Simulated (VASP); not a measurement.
# La2O3: exact exchange and RPA correlation, part 4 of 6

Aim: total energies of La2O3 from exact exchange and RPA correlation, beside cheaper functionals. The scan starts from a database cell, scaled to the smallest volume of the series. The cell has space group P-3m1, a computed entry that need not be the common form of this compound. Left out of this account: 4 further runs (empty bands, self-consistent run and share of exact exchange: the chain at volume ratio 1.06 didn't finish; RPA: ended at its time limit). The start is a computed cell from the Materials Project.

VASP 6.6.1, plane waves and PAW; the level of theory is named at each step.

So far. Step 12 (RPA correlation, volume ratio 0.96): Extrapolated by the program to an infinite response cutoff, the correlation energy is -12.233 eV an atom, +22 meV against the point before. With exact exchange the total is -27.1178 eV an atom. Step 13 (Comparison: r2SCAN, volume ratio 0.96): Its energy is -19.1068 eV an atom, on a zero of its own.

## (14) Orbitals for comparison: HSE06, volume ratio 0.96

This step: LDA; plane waves and PAW (La_GW, O_GW) (VASP 6.6.1).

Starting orbitals, as before.

Contents of INCAR:

```
SYSTEM = La2O3
PREC = Accurate
ENCUT = 560
EDIFF = 1E-05
NELM = 100
ISMEAR = 0
SIGMA = 0.05
LREAL = .FALSE.
ALGO = Normal
GGA = CA
NBANDS = 26
LASPH = .TRUE.
LORBIT = 11
LWAVE = .TRUE.
LCHARG = .FALSE.
KPAR = 4
```

Contents of POSCAR:

```
La2O3
1.0
    3.8776527457      0.0000000000      0.0000000000
   -1.9388263728      3.3581457848      0.0000000000
    0.0000000000      0.0000000000      6.0293494275
La O
2 3
Direct
    0.6666666700      0.3333333300      0.7537643200
    0.3333333300      0.6666666700      0.2462356800
    0.6666666700      0.3333333300      0.3541093500
    0.3333333300      0.6666666700      0.6458906500
    0.0000000000      0.0000000000      0.0000000000
```

Contents of KPOINTS:

```
Automatic mesh
0
Gamma
4 4 3
0 0 0
```

PAW data sets: La_GW and O_GW (PBE family, release 64).

Command:

```
$ mpirun -np 4 vasp_std
```

The program printed:

```text
[... set-up lines as in an earlier step ...]
 entering main loop
       N       E                     dE             d eps       ncg     rms          rms(c)
[... 15 cycles as in an earlier step ...]
DAV:  16    -0.457207973518E+02   -0.12921E-04   -0.98791E-05   640   0.140E-01    0.458E-01
DAV:  17    -0.457209864611E+02   -0.18911E-03   -0.78094E-04   880   0.328E-01    0.302E-01
DAV:  18    -0.457207053369E+02    0.28112E-03   -0.10383E-03   880   0.450E-01    0.216E-01
DAV:  19    -0.457207129069E+02   -0.75700E-05   -0.24785E-04   808   0.112E-01    0.281E-02
DAV:  20    -0.457207097436E+02    0.31633E-05   -0.44531E-05   520   0.901E-02
   1 F= -.45720710E+02 E0= -.45720710E+02  d E =-.362635E-11
 writing wavefunctions
```

Run time: 21 s. Hardware: 4 MPI ranks of AMD EPYC 7R43, shared host; peak memory 0.59 GiB; 79 s of CPU time.

OUTCAR, selected parts (step 14):

```text
  Total       -0.2810522     -0.2810522     -0.7125490     -0.0000000      0.0000000      0.0000000
  in kB       -5.7353333     -5.7353333    -14.5407373     -0.0000000      0.0000000      0.0000000
  external PRESSURE =      -8.6704679 kB  Pullay stress =       0.0000000 kB

 POSITION                                       TOTAL-FORCE (eV/Angst)
 -----------------------------------------------------------------------------------
      1.93883      1.11938      4.54471        -0.000000      0.000000      0.156912
     -0.00000      2.23876      1.48464         0.000000      0.000000     -0.156912
      1.93883      1.11938      2.13505         0.000000     -0.000000      0.068816
     -0.00000      2.23876      3.89430        -0.000000      0.000000     -0.068816
      0.00000      0.00000      0.00000         0.000000      0.000000     -0.000000
 -----------------------------------------------------------------------------------
    total drift:                               -0.000000      0.000000     -0.000000

  FREE ENERGIE OF THE ION-ELECTRON SYSTEM (eV)
  ---------------------------------------------------
  free  energy   TOTEN  =       -45.7207097436 eV

  energy  without entropy=      -45.7207097436  energy(sigma->0) =      -45.72070974

[... 2 parts as in an earlier step ...]

[... 1 further part left out ...]
[key lines of the parts left out:]
E-fermi :   6.8408
```

The run ends at a pressure of -0.87 GPa, with forces up to 0.16 eV/Å.

## (15) Comparison: HSE06, volume ratio 0.96

This step: HSE06; plane waves and PAW (La_GW, O_GW) (VASP 6.6.1).

The comparison at this point.

Contents of INCAR:

```
SYSTEM = La2O3
PREC = Accurate
ENCUT = 560
EDIFF = 1E-06
NELM = 100
ISMEAR = 0
SIGMA = 0.05
LREAL = .FALSE.
ALGO = Normal
LHFCALC = .TRUE.
AEXX = 0.25
GGA = PE
HFSCREEN = 0.2
LASPH = .TRUE.
NBANDS = 26
PRECFOCK = Fast
LWAVE = .FALSE.
LCHARG = .FALSE.
KPAR = 4
```

POSCAR is that of step 14.

KPOINTS is that of step 14.

The WAVECAR or CHGCAR of an earlier step is read.

Command:

```
$ mpirun -np 4 vasp_std
```

The program printed:

```text
[... set-up lines as in an earlier step ...]
 entering main loop
       N       E                     dE             d eps       ncg     rms          rms(c)
DAV:   1    -0.494956882970E+02   -0.49496E+02   -0.51167E+00   910   0.648E+01    0.482E+00
DAV:   2    -0.494346234518E+02    0.61065E-01   -0.36206E-01   872   0.106E+01    0.345E+00
DAV:   3    -0.494173860979E+02    0.17237E-01   -0.26073E-01   920   0.700E+00    0.123E+00
DAV:   4    -0.494205403952E+02   -0.31543E-02   -0.22522E-02   872   0.179E+00    0.156E+00
DAV:   5    -0.494188508615E+02    0.16895E-02   -0.58026E-03   848   0.125E+00    0.976E-01
DAV:   6    -0.494188994063E+02   -0.48545E-04   -0.13301E-03   864   0.479E-01    0.438E-01
DAV:   7    -0.494188123169E+02    0.87089E-04   -0.18052E-04   928   0.266E-01    0.219E-01
DAV:   8    -0.494188069284E+02    0.53885E-05   -0.10824E-04   864   0.111E-01    0.160E-01
DAV:   9    -0.494188078966E+02   -0.96816E-06   -0.55989E-06   576   0.476E-02
   1 F= -.49418808E+02 E0= -.49418808E+02  d E =-.620566E-13
```

It took 6.5 min on 4 MPI ranks; peak memory 1.1 GiB; 25 min of CPU time.

From OUTCAR (step 15):

```text
 POSITION                                       TOTAL-FORCE (eV/Angst)
 -----------------------------------------------------------------------------------
      1.93883      1.11938      4.54471         0.000000     -0.000000      0.161029
     -0.00000      2.23876      1.48464        -0.000000      0.000000     -0.161029
      1.93883      1.11938      2.13505        -0.000000     -0.000000      0.015655
     -0.00000      2.23876      3.89430         0.000000      0.000000     -0.015655
      0.00000      0.00000      0.00000        -0.000000      0.000000      0.000000
 -----------------------------------------------------------------------------------
    total drift:                               -0.000002      0.000000     -0.000019

  FREE ENERGIE OF THE ION-ELECTRON SYSTEM (eV)
  ---------------------------------------------------
  free  energy   TOTEN  =       -49.4188078966 eV

  energy  without entropy=      -49.4188078966  energy(sigma->0) =      -49.41880790

[... 2 parts as in an earlier step ...]

[... 1 further part left out ...]
[key lines of the parts left out:]
E-fermi :   6.2458
```

Its energy is -9.8838 eV an atom, on a zero of its own.

## (16) Orbitals, volume ratio 0.99

This step: LDA; plane waves and PAW (La_GW, O_GW) (VASP 6.6.1).

The same chain follows at a volume ratio of 0.99.

Contents of INCAR:

```
SYSTEM = La2O3
PREC = Accurate
ENCUT = 560
EDIFF = 1E-08
NELM = 100
ISMEAR = 0
SIGMA = 0.05
LREAL = .FALSE.
ALGO = Normal
GGA = CA
NBANDS = 26
LASPH = .TRUE.
LORBIT = 11
LWAVE = .TRUE.
LCHARG = .FALSE.
KPAR = 4
```

Edit POSCAR of step 15 so:

```diff
@@ -2,5 +2,5 @@
 1.0
-    3.8776527457      0.0000000000      0.0000000000
-   -1.9388263728      3.3581457848      0.0000000000
-    0.0000000000      0.0000000000      6.0293494275
+    3.9176313655      0.0000000000      0.0000000000
+   -1.9588156827      3.3927682852      0.0000000000
+    0.0000000000      0.0000000000      6.0915120512
 La O
```

KPOINTS is that of step 15.

Command:

```
$ mpirun -np 4 vasp_std
```

The program printed:

```text
[... set-up lines as in an earlier step ...]
 entering main loop
       N       E                     dE             d eps       ncg     rms          rms(c)
DAV:   1     0.483226772006E+03    0.48323E+03   -0.14545E+04   660   0.486E+03
DAV:   2     0.100658055618E+03   -0.38257E+03   -0.37271E+03   782   0.680E+02
DAV:   3    -0.118500639615E+02   -0.11251E+03   -0.10612E+03   910   0.488E+02
DAV:   4    -0.473702654644E+02   -0.35520E+02   -0.32121E+02   900   0.168E+02
[...]
DAV:  22    -0.456765083305E+02    0.10846E-06   -0.78318E-07   920   0.135E-02    0.256E-02
DAV:  23    -0.456765083220E+02    0.84983E-08   -0.10945E-07   744   0.327E-03    0.120E-02
DAV:  24    -0.456765083167E+02    0.53019E-08   -0.40822E-08   528   0.386E-03
   1 F= -.45676508E+02 E0= -.45676508E+02  d E =-.710833E-21
 writing wavefunctions
```

Run time: 26 s. Hardware: 4 MPI ranks; peak memory 0.56 GiB; 99 s of CPU time.

OUTCAR, selected parts (step 16):

```text
  Total       -2.6015465     -2.6015465     -2.4827343     -0.0000000      0.0000000      0.0000000
  in kB      -51.4800894    -51.4800894    -49.1290034     -0.0000000      0.0000000      0.0000000
  external PRESSURE =     -50.6963941 kB  Pullay stress =       0.0000000 kB

 POSITION                                       TOTAL-FORCE (eV/Angst)
 -----------------------------------------------------------------------------------
      1.95882      1.13092      4.59156         0.000000     -0.000000     -0.088485
     -0.00000      2.26185      1.49995        -0.000000      0.000000      0.088485
      1.95882      1.13092      2.15706         0.000000     -0.000000      0.030413
     -0.00000      2.26185      3.93445        -0.000000      0.000000     -0.030413
      0.00000      0.00000      0.00000         0.000000      0.000000      0.000000
 -----------------------------------------------------------------------------------
    total drift:                               -0.000000      0.000000     -0.000000

  FREE ENERGIE OF THE ION-ELECTRON SYSTEM (eV)
  ---------------------------------------------------
  free  energy   TOTEN  =       -45.6765083167 eV

  energy  without entropy=      -45.6765083167  energy(sigma->0) =      -45.67650832

[... 1 part as in an earlier step ...]

[... 2 further parts left out ...]
[key lines of the parts left out:]
E-fermi :   6.5892
```

The run ends at a pressure of -5.07 GPa, with forces up to 0.088 eV/Å.

## (17) Exact exchange, volume ratio 0.99

This step: Hartree-Fock energy on LDA orbitals; plane waves and PAW (La_GW, O_GW) (VASP 6.6.1).

Exact exchange at this point.

Contents of INCAR:

```
SYSTEM = La2O3
PREC = Accurate
ENCUT = 560
ISMEAR = 0
SIGMA = 0.05
LREAL = .FALSE.
GGA = CA
NBANDS = 26
LASPH = .TRUE.
ALGO = Eigenval
NELM = 1
LHFCALC = .TRUE.
AEXX = 1
ALDAC = 0
AGGAC = 0
PRECFOCK = Normal
LWAVE = .FALSE.
LCHARG = .FALSE.
```

POSCAR is that of step 16.

KPOINTS is that of step 16.

The WAVECAR or CHGCAR of an earlier step is read.

Command:

```
$ mpirun -np 4 vasp_std
```

The program printed:

```text
[... set-up lines as in an earlier step ...]
 entering main loop
       N       E                     dE             d eps       ncg     rms          rms(c)
EIG:   1    -0.745699057097E+02   -0.74570E+02    0.00000E+00     0   0.000E+00
   1 F= -.74569906E+02 E0= -.74569906E+02  d E =-.282689E-22
```

The job ended after 2.6 min (4 MPI ranks; peak memory 0.49 GiB; 10 min of CPU time).

From OUTCAR (step 17):

```text
 POSITION                                       TOTAL-FORCE (eV/Angst)
 -----------------------------------------------------------------------------------
      1.95882      1.13092      4.59156        -0.000000     -0.000000     -1.334152
     -0.00000      2.26185      1.49995         0.000000      0.000000      1.334152
      1.95882      1.13092      2.15706         0.000000      0.000000      0.037727
     -0.00000      2.26185      3.93445         0.000000      0.000000     -0.037727
      0.00000      0.00000      0.00000         0.000000      0.000000      0.000000
 -----------------------------------------------------------------------------------
    total drift:                               -0.000000      0.000001      0.000001

  FREE ENERGIE OF THE ION-ELECTRON SYSTEM (eV)
  ---------------------------------------------------
  free  energy   TOTEN  =       -74.5699057097 eV

  energy  without entropy=      -74.5699057097  energy(sigma->0) =      -74.56990571

[... 2 parts as in an earlier step ...]

[... 1 further part left out ...]
[key lines of the parts left out:]
E-fermi :   6.6012
```

The Hartree-Fock energy on these orbitals is -14.9140 eV an atom.

## (18) Empty bands, volume ratio 0.99

This step: LDA; plane waves and PAW (La_GW, O_GW) (VASP 6.6.1).

The empty bands are made again, for the run that follows.

Contents of INCAR:

```
SYSTEM = La2O3
PREC = Accurate
ENCUT = 560
ISMEAR = 0
SIGMA = 0.05
LREAL = .FALSE.
GGA = CA
NBANDS = 1288
LASPH = .TRUE.
ALGO = Exact
NELM = 1
LWAVE = .TRUE.
LCHARG = .FALSE.
LOPTICS = .TRUE.
NEDOS = 1000
CSHIFT = 0.1
```

POSCAR is that of step 17.

KPOINTS is that of step 17.

Command:

```
$ mpirun -np 4 vasp_std
```

The program printed:

```text
[banner, memory and clock lines left out]
running    4 mpi-ranks, on    1 nodes
[...]
[... a notice as in an earlier step ...]

 LDA part: xc-table for (Slater(with rela. corr.)+CA(PZ))
 , standard interpolation
 found WAVECAR, reading the header
  number of bands has changed, file:    26 present:  1288
  trying to continue reading WAVECAR, but it might fail
 POSCAR, INCAR and KPOINTS ok, starting setup
[...]
reading WAVECAR
 random initialization beyond band           26
 the WAVECAR file was read successfully
 initial charge from wavefunction
 entering main loop
       N       E                     dE             d eps       ncg     rms          rms(c)
DIA:   1    -0.456765083208E+02   -0.45677E+02    0.00000E+00     0   0.000E+00
   1 F= -.45676508E+02 E0= -.45676508E+02  d E =-.398938E-40
 writing wavefunctions
 optical routines
 imaginary and real dielectric function
 recalculating local potential from charge density
 direction            1
 direction            2
 direction            3
```

Run time: 1.9 min. Hardware: 4 MPI ranks; peak memory 2 GiB; 7.7 min of CPU time.

OUTCAR, selected parts (step 18):

```text
  Total       -2.6029285     -2.6029285     -2.4838754     -0.0000000      0.0000000     -0.0000000
  in kB      -51.5074386    -51.5074386    -49.1515825     -0.0000000      0.0000000     -0.0000000
  external PRESSURE =     -50.7221532 kB  Pullay stress =       0.0000000 kB

 POSITION                                       TOTAL-FORCE (eV/Angst)
 -----------------------------------------------------------------------------------
      1.95882      1.13092      4.59156        -0.000000      0.000000     -0.088238
     -0.00000      2.26185      1.49995        -0.000000      0.000000      0.088238
      1.95882      1.13092      2.15706        -0.000000     -0.000000      0.030336
     -0.00000      2.26185      3.93445         0.000000      0.000000     -0.030336
      0.00000      0.00000      0.00000         0.000000      0.000000      0.000000
 -----------------------------------------------------------------------------------
    total drift:                               -0.000000      0.000000     -0.000000

  FREE ENERGIE OF THE ION-ELECTRON SYSTEM (eV)
  ---------------------------------------------------
  free  energy   TOTEN  =       -45.6765083208 eV

  energy  without entropy=      -45.6765083208  energy(sigma->0) =      -45.67650832

[... 1 part as in an earlier step ...]

[... 2 further parts left out ...]
[key lines of the parts left out:]
E-fermi :   6.7277
```

WAVECAR now holds 1288 bands for 40 electrons.

## (19) RPA correlation, volume ratio 0.99

This step: RPA correlation on LDA orbitals; plane waves and PAW (La_GW, O_GW) (VASP 6.6.1).

RPA correlation at this point.

Contents of INCAR:

```
SYSTEM = La2O3
PREC = Accurate
ENCUT = 560
ISMEAR = 0
SIGMA = 0.05
LREAL = .FALSE.
GGA = CA
NBANDS = 1288
LASPH = .TRUE.
ALGO = ACFDT
ENCUTGW = 160
NOMEGA = 12
PRECFOCK = Fast
LWAVE = .FALSE.
LCHARG = .FALSE.
```

POSCAR is that of step 18.

KPOINTS is that of step 18.

Command:

```
$ mpirun -np 4 vasp_std
```

The program printed:

```text
[banner, memory and clock lines left out]
running    4 mpi-ranks, on    1 nodes
[...]
[... a notice as in an earlier step ...]

 LDA part: xc-table for (Slater(with rela. corr.)+CA(PZ))
 , standard interpolation
 found WAVECAR, reading the header
 POSCAR, INCAR and KPOINTS ok, starting setup
[...]
reading WAVECAR
 the WAVECAR file was read successfully
 initial charge from wavefunction
 available memory per node:    163.28 GB, setting MAXMEM to    167195

 The Fermi energy was updated, please check that it is located mid-gap
 values below the HOMO (VB) or above the LUMO (CB) will cause erroneous energies
 E-fermi :   8.1713

 the WAVEDER file was read successfully
 set NWRITE>2 for more details about minimax calculation
 number of imaginary grid points requested:      12
 number of distinct grids requested:  1
 quadrature errors minimized for energies in [ 0.383E+01, 0.379E+03 ]
 bosonic grid (T=0, re) determined with error: 0.2294E-08
 bosonic grid (re): 0.2294E-08
[...]
NQ=   3    0.5000   -0.0000    0.0000,
|.........|.........|.........|.........
 performed      43821000 updates of chi_q(r,r)
 total number of BLAS operations      48179.28 Gflops
NQ=   4    0.2500    0.2500    0.0000,
|.........|.........|.........|.........
 performed      58428000 updates of chi_q(r,r)
 total number of BLAS operations      65053.70 Gflops
NQ=   5    0.0000    0.0000    0.3333,
|.........|.........|.........|.........
 performed      73035000 updates of chi_q(r,r)
 total number of BLAS operations      79697.99 Gflops
NQ=   6    0.2500   -0.0000    0.3333,
|.........|.........|.........|.........
 performed      87642000 updates of chi_q(r,r)
 total number of BLAS operations      95609.61 Gflops
NQ=   7    0.0000    0.2500    0.3333,
|.........|.........|.........|.........
 performed     102249000 updates of chi_q(r,r)
 total number of BLAS operations     111521.23 Gflops
NQ=   8    0.5000   -0.0000    0.3333,
|.........|.........|.........|.........
 performed     116856000 updates of chi_q(r,r)
 total number of BLAS operations     127866.99 Gflops
NQ=   9    0.2500    0.2500    0.3333,
|.........|.........|.........|.........
 performed     131463000 updates of chi_q(r,r)
 total number of BLAS operations     143864.97 Gflops
 entering main loop
```

Run time: 30 min. Hardware: 4 MPI ranks; peak memory 3.4 GiB.

From OUTCAR (step 19):

```text
      cutoff energy     smooth cutoff   RPA   correlation   Hartree contr. to MP2
---------------------------------------------------------------------------------
            160.000           128.000      -52.4264745598      -86.5597910871
            152.381           121.905      -51.6662169171      -85.5009481365
            145.125           116.100      -50.8760756123      -84.3857853313
            138.214           110.571      -50.0575056310      -83.2154072066
            131.632           105.306      -49.2166036132      -81.9954988355
            125.364           100.291      -48.3467945171      -80.7158357488
            119.394            95.516      -47.4531170653      -79.3819985253
            113.709            90.967      -46.5432541824      -78.0020851304
  linear regression

[... 2 parts as in an earlier step ...]

[... 2 further parts left out ...]
[key lines of the parts left out:]
E-fermi :   8.1713
```

Extrapolated by the program to an infinite response cutoff, the correlation energy is -12.220 eV an atom, +13 meV against the point before. With exact exchange the total is -27.1341 eV an atom.

[end of part 4 of 6]

[Lines on the potential files, build, host, timing and source positions are cut from VASP's logs without a mark.]

[Logs are printed without paths, hosts, clocks, repeated set-up lines and the standing remarks that a program may print on its own settings, such as how far it seeks lower states.]

[Hosts, paths, dates, database ids (printed as entryN), source tags and the programs' standing remarks are cut or masked in the printed files.]

[Pressures printed for these runs are not shown converged in the cutoff: they can be off by several GPa and have the wrong sign.]
